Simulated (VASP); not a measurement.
Method: PBE GGA, VASP's PBE PAW potentials (set 64) (plane waves; VASP).

A VASP calculation is set up with these files.

File KPOINTS:
```
Automatic mesh
0
G
  6 6 3
```

**POSCAR**
```
CdI2
1
    2.1200000000    -3.6719480000     0.0000000000
    2.1200000000     3.6719480000     0.0000000000
    0.0000000000     0.0000000000     6.8600000000
Cd I
1 2
Direct
  0.0000000000   0.0000000000   0.0000000000
  0.3333330000   0.6666670000   0.2490000000
  0.6666670000   0.3333330000   0.7510000000
```

### INCAR
```
SYSTEM = CdI2
PREC = Accurate
ENCUT = 300
EDIFF = 1E-6
NELM = 100
ALGO = Normal
LREAL = .FALSE.
LASPH = .TRUE.
ISMEAR = -1
SIGMA = 0.05
GGA = PE
LMAXMIX = 4
LWAVE = .FALSE.
LCHARG = .FALSE.
ISIF = 2
```

POTCAR, in this order: Cd I (PBE.64 set). Program: vasp_std.

The run wrote:

**OSZICAR**
```
       N       E                     dE             d eps       ncg     rms          rms(c)
DAV:   1     0.126311143519E+03    0.12631E+03   -0.87536E+03   578   0.834E+02
DAV:   2     0.719214557401E+00   -0.12559E+03   -0.12312E+03   725   0.229E+02
DAV:   3    -0.571067857163E+01   -0.64299E+01   -0.64234E+01   682   0.547E+01
DAV:   4    -0.581159000558E+01   -0.10091E+00   -0.10091E+00   928   0.627E+00
DAV:   5    -0.581190706708E+01   -0.31706E-03   -0.31706E-03   727   0.295E-01    0.700E+00
DAV:   6    -0.550583127353E+01    0.30608E+00   -0.67073E-01   595   0.837E+00    0.572E+00
DAV:   7    -0.547938574250E+01    0.26446E-01   -0.25729E-01   680   0.325E+00    0.200E+00
DAV:   8    -0.547785113490E+01    0.15346E-02   -0.34253E-02   622   0.206E+00    0.452E-01
DAV:   9    -0.547774177252E+01    0.10936E-03   -0.27762E-03   682   0.556E-01    0.144E-01
DAV:  10    -0.547778223393E+01   -0.40461E-04   -0.23416E-04   665   0.149E-01    0.357E-02
DAV:  11    -0.547779193143E+01   -0.96975E-05   -0.16660E-05   715   0.357E-02    0.127E-02
DAV:  12    -0.547779341401E+01   -0.14826E-05   -0.21528E-06   589   0.127E-02    0.548E-03
DAV:  13    -0.547779327258E+01    0.14143E-06   -0.54820E-07   411   0.521E-03
   1 F= -.54777933E+01 E0= -.54777933E+01  d E =-.929289E-10
```

File OUTCAR:
```
------------------------ aborting loop because EDIFF is reached ----------------------------------------
  FORCE on cell =-STRESS in cart. coord.  units (eV):
  Direction    XX          YY          ZZ          XY          YZ          ZX
  --------------------------------------------------------------------------------------
  Total        1.3807428      1.3807430      1.3812575     -0.0000000      0.0000000      0.0000000
  in kB       20.7127071     20.7127103     20.7204291     -0.0000000      0.0000000      0.0000000
  external PRESSURE =      20.7152822 kB  Pullay stress =       0.0000000 kB
  volume of cell :      106.80
      direct lattice vectors                 reciprocal lattice vectors
     2.120000000 -3.671948000  0.000000000     0.235849057 -0.136167506  0.000000000
     2.120000000  3.671948000  0.000000000     0.235849057  0.136167506  0.000000000
     0.000000000  0.000000000  6.860000000     0.000000000  0.000000000  0.145772595
  FREE ENERGIE OF THE ION-ELECTRON SYSTEM (eV)
  ---------------------------------------------------
  free  energy   TOTEN  =        -5.4777932726 eV

  energy  without entropy=       -5.4777932725  energy(sigma->0) =       -5.47779327
```
(Selected blocks of OUTCAR.)

At this cut-off the stress carries a Pulay error, which pulls relaxed volumes low.

The structure is a typed CdI2 crystal (P-3m1). The cell was not relaxed at this level.
